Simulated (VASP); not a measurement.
A run of VASP 6.6.1 is set up as follows.

File INCAR:

```
PREC     = Accurate       # precision mode
ENCUT    = 520            # plane-wave cutoff, eV
EDIFF    = 1E-7           # SCF threshold, eV
ISMEAR   = -1             # smearing method
SIGMA    = 0.1            # smearing width, eV
LREAL    = F              # projectors in reciprocal space
LASPH    = T              # aspherical terms in the spheres
NELM     = 80             # most SCF steps
ALGO     = Normal         # electronic algorithm
ISIF     = 2              # what is computed and relaxed
LWAVE    = F              # write WAVECAR
LCHARG   = F              # write CHGCAR
GGA      = PS             # functional
NBANDS   = 8              # bands
```

KPOINTS

```
Automatic mesh
0
Gamma
  14 14 14
```

Contents of POSCAR:

```
Li
1.0
    0.0000000000      2.0695512157      2.0695512157
    2.0695512157      0.0000000000      2.0695512157
    2.0695512157      2.0695512157      0.0000000000
Li
1
Direct
    0.0000000000      0.0000000000      0.0000000000
```

Potentials or basis: VASP PAW PBE potentials, release 64 (Li_sv).

Run with:

```bash
$ cat potpaw_PBE.64/Li_sv/POTCAR > POTCAR
$ mpirun -np 1 vasp_std > vasp.out
```

Task: What does it give for the band gap on the k mesh?

Result: None (metal or under the smearing width).

Time and hardware: the PBEsol single point behind this took 27 s on one MPI rank of AMD EPYC 7R13. The host was shared with other jobs.
